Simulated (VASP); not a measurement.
Method: PW91 GGA, VASP's PBE PAW potentials (set 64) (plane waves; VASP).

VASP ran on this input.

### POSCAR
```
Ba atom
12.0
  1.0000000000   0.0000000000   0.0000000000
  0.0000000000   1.0416666667   0.0000000000
  0.0000000000   0.0000000000   1.0833333333
Ba
1
Direct
  0.0000000000   0.0000000000   0.0000000000
```

**INCAR**
```
ALGO=All
EDIFF=1E-6
ENCUT=520
GGA=91
ISMEAR=0
ISPIN=2
ISYM=0
LASPH=.TRUE.
LCHARG=.FALSE.
LMAXMIX=4
LORBIT=10
LREAL=.FALSE.
LWAVE=.FALSE.
MAGMOM=0
NELM=200
NUPDOWN=0
PREC=Normal
SIGMA=0.01
SYSTEM=Ba atom
```

### KPOINTS
```
Regular mesh
0
G
1 1 1
0 0 0
```

POTCAR, in this order: Ba_sv (PBE.64 set). Program: vasp_gam. Read from the step before: WAVECAR.

The run wrote:

### OSZICAR
```
       N       E                     dE             d eps       ncg     rms           ort
SDA:   1    -0.438794086579E-01   -0.43879E-01    0.00000E+00     9   0.958E-02   0.000E+00
CGA:   2    -0.458105516987E-01   -0.19311E-02   -0.19310E-02     9   0.249E-02   0.701E-04
CGA:   3    -0.463839797083E-01   -0.57343E-03   -0.57362E-03     9   0.855E-03  -0.563E-05
CGA:   4    -0.465526717064E-01   -0.16869E-03   -0.16865E-03     9   0.258E-03  -0.837E-05
CGA:   5    -0.466183934893E-01   -0.65722E-04   -0.65784E-04     9   0.811E-04  -0.114E-05
CGA:   6    -0.466359176085E-01   -0.17524E-04   -0.17511E-04     9   0.223E-04   0.144E-05
CGA:   7    -0.466423892815E-01   -0.64717E-05   -0.63970E-05     9   0.860E-05   0.102E-05
CGA:   8    -0.466450354421E-01   -0.26462E-05   -0.26133E-05     9   0.282E-05   0.440E-06
CGA:   9    -0.466459284991E-01   -0.89306E-06   -0.87098E-06     9   0.938E-06   0.312E-06
   1 F= -.46645928E-01 E0= -.46645928E-01  d E =-.143194E-11  mag=     0.0000
```

**OUTCAR**
```
------------------------ aborting loop because EDIFF is reached ----------------------------------------
  FORCE on cell =-STRESS in cart. coord.  units (eV):
  Direction    XX          YY          ZZ          XY          YZ          ZX
  --------------------------------------------------------------------------------------
  Total       -0.0738452     -0.0513980     -0.0335285     -0.0000033      0.0000002      0.0000051
  in kB       -0.0606734     -0.0422301     -0.0275480     -0.0000027      0.0000002      0.0000042
  external PRESSURE =      -0.0434839 kB  Pullay stress =       0.0000000 kB
  volume of cell :     1950.00
      direct lattice vectors                 reciprocal lattice vectors
    12.000000000  0.000000000  0.000000000     0.083333333  0.000000000  0.000000000
     0.000000000 12.500000000  0.000000000     0.000000000  0.080000000  0.000000000
     0.000000000  0.000000000 13.000000000     0.000000000  0.000000000  0.076923077
 POSITION                                       TOTAL-FORCE (eV/Angst)
 -----------------------------------------------------------------------------------
      0.00000      0.00000      0.00000        -0.000000     -0.000000     -0.000000
 -----------------------------------------------------------------------------------
    total drift:                               -0.000000     -0.000000     -0.000000
  FREE ENERGIE OF THE ION-ELECTRON SYSTEM (eV)
  ---------------------------------------------------
  free  energy   TOTEN  =        -0.0466459285 eV

  energy  without entropy=       -0.0466459285  energy(sigma->0) =       -0.04664593

 total charge

# of ion       s       p       d       tot
------------------------------------------
    1        2.170   5.557   0.000   7.728

 magnetization (x)

# of ion       s       p       d       tot
------------------------------------------
    1       -0.000   0.000  -0.000  -0.000
```
(Selected blocks of OUTCAR.)

The atom is in its closed-shell 6s² ground state, without a moment.

The cell is a free atom in a box.
